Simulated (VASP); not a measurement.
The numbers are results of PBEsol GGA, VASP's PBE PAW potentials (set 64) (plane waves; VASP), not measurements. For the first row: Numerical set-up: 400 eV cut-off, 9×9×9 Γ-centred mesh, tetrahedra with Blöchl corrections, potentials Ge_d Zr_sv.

```tsv
system	energy (eV/atom)
Zr$_{3}$Ge (relaxed from the D03 structure, space group Fm-3m)	-8.2780
Ge (diamond)	-4.9367
Zr (hcp)	-9.0803
```

The D03 cell of Zr₃Ge is hypothetical, not the structure in which the compound is known. The references are the elements' solids at the same level; no temperature or zero-point terms are added.

Question: What is the formation energy per atom of Zr₃Ge in this hypothetical D03 structure?

Answer: The references average (1×(-4.9367) + 3×(-9.0803))/4 = -8.0444 eV, so the formation energy is -8.2780 − (-8.0444) = -0.234 eV/atom.
